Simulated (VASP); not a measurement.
These are LDA (Ceperley-Alder, Perdew-Zunger), VASP's LDA PAW potentials (set 64) (plane waves; VASP 6.6.1) values and carry that method's errors.

VASP input:

KPOINTS:
```
Automatic
0
Gamma
9 9 5
0 0 0
```

### INCAR
```
! general
SYSTEM  = Mg3Sb2
PREC    = Accurate
ENCUT   = 500
LREAL   = .False.
LASPH   = .True.

! electronic loop
EDIFF   = 1E-6
NELM    = 100
ALGO    = Normal
LMAXMIX = 4

! smearing
ISMEAR  = 1
SIGMA   = 0.1

! ions
IBRION  = 2
NSW     = 40
ISIF    = 3
EDIFFG  = -0.02
PSTRESS = 450

! output
LWAVE   = .False.
LCHARG  = .False.
```

POSCAR:
```
Mg3Sb2
1.0
  2.0303426818  -3.5166592686   0.0000000000
  2.0303426818   3.5166592686   0.0000000000
  0.0000000000   0.0000000000   6.3568296245
Mg Sb
3 2
Direct
  0.0000000000   0.0000000000   0.0000000000
  0.3333330000   0.6666670000   0.6274827650
  0.6666670000   0.3333330000   0.3725172350
  0.3333330000   0.6666670000   0.2109744674
  0.6666670000   0.3333330000   0.7890255326
```

POTCAR, in this order: Mg Sb (LDA.64 set). Program: vasp_std.

The resulting files:

File OSZICAR:
```
       N       E                     dE             d eps       ncg     rms          rms(c)
DAV:   1     0.648428619478E+02    0.64843E+02   -0.55477E+03  1200   0.103E+03
DAV:   2    -0.108190130654E+02   -0.75662E+02   -0.70243E+02  1516   0.160E+02
DAV:   3    -0.152284468594E+02   -0.44094E+01   -0.42853E+01  1536   0.433E+01
DAV:   4    -0.152957611033E+02   -0.67314E-01   -0.67217E-01  1428   0.567E+00
DAV:   5    -0.152966431625E+02   -0.88206E-03   -0.88194E-03  1468   0.775E-01    0.590E+00
DAV:   6    -0.148172297701E+02    0.47941E+00   -0.51200E-01  1248   0.369E+00    0.380E+00
DAV:   7    -0.146859156437E+02    0.13131E+00   -0.41839E-01  1360   0.340E+00    0.117E+00
DAV:   8    -0.146801957357E+02    0.57199E-02   -0.23867E-02  1312   0.100E+00    0.836E-02
DAV:   9    -0.146800664260E+02    0.12931E-03   -0.13223E-03  1416   0.274E-01    0.286E-02
DAV:  10    -0.146800591795E+02    0.72465E-05   -0.13643E-04  1412   0.771E-02    0.107E-02
DAV:  11    -0.146800589022E+02    0.27724E-06   -0.46966E-06  1436   0.165E-02
   1 F= 0.10815946E+02 E0= 0.10816253E+02  d E =0.108159E+02
       N       E                     dE             d eps       ncg     rms          rms(c)
DAV:   1    -0.897104245136E+01    0.57090E+01   -0.28260E+01  1296   0.325E+01    0.582E+00
DAV:   2    -0.789100131383E+01    0.10800E+01   -0.14187E+00  1344   0.805E+00    0.323E+00
DAV:   3    -0.752446932986E+01    0.36653E+00   -0.91590E-01  1204   0.519E+00    0.121E+00
DAV:   4    -0.751772000430E+01    0.67493E-02   -0.22157E-02  1432   0.120E+00    0.996E-01
DAV:   5    -0.750876534154E+01    0.89547E-02   -0.41237E-03  1396   0.444E-01    0.585E-02
DAV:   6    -0.750859751593E+01    0.16783E-03   -0.53644E-04  1352   0.156E-01    0.403E-02
DAV:   7    -0.750859073468E+01    0.67812E-05   -0.24440E-05  1452   0.361E-02    0.632E-03
DAV:   8    -0.750859074235E+01   -0.76627E-08   -0.91659E-07   736   0.780E-03
   2 F= 0.12225579E+02 E0= 0.12225905E+02  d E =0.140963E+01
       N       E                     dE             d eps       ncg     rms          rms(c)
DAV:   1    -0.138366364667E+02   -0.63280E+01   -0.12359E+01  1316   0.196E+01    0.357E+00
DAV:   2    -0.133081288004E+02    0.52851E+00   -0.81197E-01  1312   0.580E+00    0.212E+00
DAV:   3    -0.131482349844E+02    0.15989E+00   -0.44396E-01  1256   0.345E+00    0.515E-01
DAV:   4    -0.131438681011E+02    0.43669E-02   -0.10661E-02  1400   0.811E-01    0.470E-01
DAV:   5    -0.131401415694E+02    0.37265E-02   -0.12175E-03  1392   0.254E-01    0.630E-02
DAV:   6    -0.131400900087E+02    0.51561E-04   -0.22431E-04  1360   0.938E-02    0.151E-02
DAV:   7    -0.131400893432E+02    0.66553E-06   -0.64110E-06  1448   0.201E-02
   3 F= 0.10462582E+02 E0= 0.10462762E+02  d E =-.353364E+00
       N       E                     dE             d eps       ncg     rms          rms(c)
DAV:   1    -0.130393424500E+02    0.10075E+00   -0.79858E-03  1328   0.508E-01    0.908E-02
DAV:   2    -0.130390289181E+02    0.31353E-03   -0.46027E-04  1284   0.139E-01    0.540E-02
DAV:   3    -0.130389297881E+02    0.99130E-04   -0.28167E-04  1264   0.863E-02    0.150E-02
DAV:   4    -0.130389276013E+02    0.21868E-05   -0.61982E-06  1396   0.198E-02    0.137E-02
DAV:   5    -0.130389253753E+02    0.22260E-05   -0.74523E-07   648   0.658E-03    0.125E-03
DAV:   6    -0.130389253649E+02    0.10364E-07   -0.15800E-07   600   0.318E-03
   4 F= 0.10461244E+02 E0= 0.10461428E+02  d E =-.354702E+00
       N       E                     dE             d eps       ncg     rms          rms(c)
DAV:   1    -0.130001394825E+02    0.38786E-01   -0.11346E-03  1320   0.192E-01    0.341E-02
DAV:   2    -0.130000944128E+02    0.45070E-04   -0.65967E-05  1288   0.524E-02    0.202E-02
DAV:   3    -0.130000802057E+02    0.14207E-04   -0.40376E-05  1244   0.327E-02    0.574E-03
DAV:   4    -0.130000798884E+02    0.31737E-06   -0.81576E-07   720   0.748E-03
   5 F= 0.10461274E+02 E0= 0.10461460E+02  d E =-.354672E+00
       N       E                     dE             d eps       ncg     rms          rms(c)
DAV:   1    -0.129874756713E+02    0.12605E-01   -0.74347E-02  1244   0.197E+00    0.549E-02
DAV:   2    -0.129876324772E+02   -0.15681E-03   -0.31523E-03  1408   0.435E-01    0.236E-02
DAV:   3    -0.129876109908E+02    0.21486E-04   -0.93567E-05  1464   0.753E-02    0.108E-02
DAV:   4    -0.129876101749E+02    0.81593E-06   -0.12942E-05  1408   0.240E-02    0.497E-03
DAV:   5    -0.129876097664E+02    0.40848E-06   -0.10226E-06   748   0.657E-03
   6 F= 0.10457664E+02 E0= 0.10457864E+02  d E =-.361024E-02
       N       E                     dE             d eps       ncg     rms          rms(c)
DAV:   1    -0.129814817305E+02    0.61284E-02   -0.12006E-02  1248   0.790E-01    0.222E-02
DAV:   2    -0.129815072211E+02   -0.25491E-04   -0.50975E-04  1412   0.175E-01    0.956E-03
DAV:   3    -0.129815036967E+02    0.35244E-05   -0.15112E-05  1460   0.303E-02    0.442E-03
DAV:   4    -0.129815035431E+02    0.15361E-06   -0.20333E-06  1080   0.964E-03
   7 F= 0.10457325E+02 E0= 0.10457530E+02  d E =-.394906E-02
       N       E                     dE             d eps       ncg     rms          rms(c)
DAV:   1    -0.130577580182E+02   -0.76254E-01   -0.66614E-03  1248   0.532E-01    0.673E-02
DAV:   2    -0.130575940291E+02    0.16399E-03   -0.27130E-04  1416   0.116E-01    0.407E-02
DAV:   3    -0.130575351803E+02    0.58849E-04   -0.17687E-04  1240   0.690E-02    0.119E-02
DAV:   4    -0.130575342837E+02    0.89668E-06   -0.46394E-06  1372   0.169E-02
   8 F= 0.10457116E+02 E0= 0.10457319E+02  d E =-.208736E-03
       N       E                     dE             d eps       ncg     rms          rms(c)
DAV:   1    -0.130291618767E+02    0.28373E-01   -0.95008E-04  1244   0.201E-01    0.256E-02
DAV:   2    -0.130291377291E+02    0.24148E-04   -0.40248E-05  1404   0.444E-02    0.153E-02
DAV:   3    -0.130291291875E+02    0.85416E-05   -0.25923E-05  1244   0.265E-02    0.450E-03
DAV:   4    -0.130291290593E+02    0.12816E-06   -0.61931E-07   680   0.643E-03
   9 F= 0.10457000E+02 E0= 0.10457204E+02  d E =-.324614E-03
       N       E                     dE             d eps       ncg     rms          rms(c)
DAV:   1    -0.130051267697E+02    0.24002E-01   -0.24085E-03  1224   0.368E-01    0.215E-02
DAV:   2    -0.130051119228E+02    0.14847E-04   -0.10325E-04  1464   0.748E-02    0.144E-02
DAV:   3    -0.130051052937E+02    0.66291E-05   -0.16004E-05  1316   0.223E-02    0.324E-03
DAV:   4    -0.130051048081E+02    0.48559E-06   -0.72801E-07   692   0.631E-03
  10 F= 0.10456748E+02 E0= 0.10456946E+02  d E =-.252501E-03
       N       E                     dE             d eps       ncg     rms          rms(c)
DAV:   1    -0.130027342755E+02    0.23710E-02   -0.22433E-05  1244   0.360E-02    0.228E-03
DAV:   2    -0.130027341665E+02    0.10903E-06   -0.91216E-07   768   0.734E-03
  11 F= 0.10456746E+02 E0= 0.10456944E+02  d E =-.254456E-03
       N       E                     dE             d eps       ncg     rms          rms(c)
DAV:   1    -0.130010435592E+02    0.16907E-02   -0.24991E-03  1412   0.329E-01    0.302E-02
DAV:   2    -0.130009903743E+02    0.53185E-04   -0.15772E-04  1412   0.930E-02    0.165E-02
DAV:   3    -0.130009715128E+02    0.18862E-04   -0.44033E-05  1480   0.401E-02    0.448E-03
DAV:   4    -0.130009709495E+02    0.56334E-06   -0.57693E-06  1324   0.162E-02
  12 F= 0.10456571E+02 E0= 0.10456769E+02  d E =-.174208E-03
```

OUTCAR:
```
------------------------ aborting loop because EDIFF is reached ----------------------------------------
  FORCE on cell =-STRESS in cart. coord.  units (eV):
  Direction    XX          YY          ZZ          XY          YZ          ZX
  --------------------------------------------------------------------------------------
  Total       23.4564064     23.4565999     23.5347881      0.0000000     -0.0000000      0.0000000
  in kB      449.9782064    449.9819185    451.4818492      0.0000000     -0.0000000      0.0000000
  external PRESSURE =       0.4806580 kB  Pullay stress =     450.0000000 kB
  volume of cell :       83.52
      direct lattice vectors                 reciprocal lattice vectors
     1.972978035 -3.417312294 -0.000000000     0.253424007 -0.146313815  0.000000000
     1.972978035  3.417312294  0.000000000     0.253424007  0.146313815 -0.000000000
     0.000000000  0.000000000  6.193607273     0.000000000 -0.000000000  0.161456798
 POSITION                                       TOTAL-FORCE (eV/Angst)
 -----------------------------------------------------------------------------------
      1.97298      3.41731      6.19361        -0.000000      0.000000      0.000000
      1.97298      1.13911      3.87453        -0.000000     -0.000000     -0.000344
      1.97298     -1.13911      2.31908        -0.000000      0.000000      0.000344
      1.97298      1.13911      1.29161         0.000000     -0.000000     -0.004436
      1.97298     -1.13911      4.90200         0.000000      0.000000      0.004436
 -----------------------------------------------------------------------------------
    total drift:                               -0.000000     -0.000000     -0.000000
  FREE ENERGIE OF THE ION-ELECTRON SYSTEM (eV)
  ---------------------------------------------------
  free  energy   TOTEN  =       -13.0009709495 eV

  energy  without entropy=      -13.0003791674  energy(sigma->0) =      -13.00077369
  enthalpy is  TOTEN    =        10.4565714593 eV   P V=       23.4575424088

 reached required accuracy - stopping structural energy minimisation
```
(Selected blocks of OUTCAR.)

File CONTCAR:
```
Mg3Sb2
   1.00000000000000
     1.9729780346507491   -3.4173122937012588   -0.0000000000000000
     1.9729780346507491    3.4173122937012588    0.0000000000000000
     0.0000000000000000    0.0000000000000000    6.1936072726268794
  Mg              Sb
     3     2
Direct
     0.0000000000000000    1.0000000000000000    1.0000000000000000
     0.3333330000000032    0.6666669999999968    0.6255693498333531
     0.6666669999999968    0.3333330000000032    0.3744306501666470
     0.3333330000000032    0.6666669999999968    0.2085393414117006
     0.6666669999999968    0.3333330000000032    0.7914606585882995
```

### OUTCAR
```
 val. band max:        8.6426868187   @ k =   0.1111   0.1111   0.0000

 cond. band min:       8.9775104773   @ k =   0.3333   0.2222   0.0000


 Fermi energy:         8.9700543769

 k-point     1 :       0.0000    0.0000    0.0000
  band No.  band energies     occupation
      1      -4.3581      2.00000
      2      -1.6201      2.00000
      3       1.6620      2.00000
      4       7.2503      2.00000
      5       7.2504      2.00000
      6       8.5102      2.00000
      7       8.5102      2.00000
      8       9.4755     -0.00000
      9      10.9183     -0.00000
     10      12.4270      0.00000
     11      12.4270      0.00000
     12      12.5707      0.00000

 k-point     2 :       0.1111   -0.0000    0.0000
  band No.  band energies     occupation
      1      -4.2132      2.00000
      2      -1.5212      2.00000
      3       1.8132      2.00000
      4       6.1383      2.00000
      5       6.8436      2.00000
      6       7.7954      2.00000
      7       8.5885      2.00000
      8       9.1881     -0.00856
      9      11.2815      0.00000
     10      12.1396      0.00000
     11      12.5644      0.00000
     12      12.8167      0.00000

 k-point     3 :       0.2222    0.0000    0.0000
  band No.  band energies     occupation
      1      -3.7877      2.00000
      2      -1.2645      2.00000
      3       2.2553      2.00000
      4       4.3754      2.00000
      5       6.1861      2.00000
      6       6.3517      2.00000
      7       8.2945      2.00000
      8       8.3943      2.00000
      9      10.2776     -0.00000
     10      11.9640      0.00000
     11      12.4529      0.00000
     12      12.6569      0.00000

 k-point     4 :       0.3333   -0.0000    0.0000
  band No.  band energies     occupation
      1      -3.1219      2.00000
      2      -1.0277      2.00000
      3       2.8914      2.00000
      4       2.9963      2.00000
      5       4.9344      2.00000
      6       5.6684      2.00000
...
```

Energy and stress use the plane-wave basis of the starting cell. Unless said otherwise, spin-orbit coupling is left out, though it shifts the bands of the heavy elements here.

The compound is Mg3Sb2 in the a-la2o3 structure. This run relaxes it under an external pressure of 45 GPa. Symmetry was kept, so distortions that lower it aren't found.
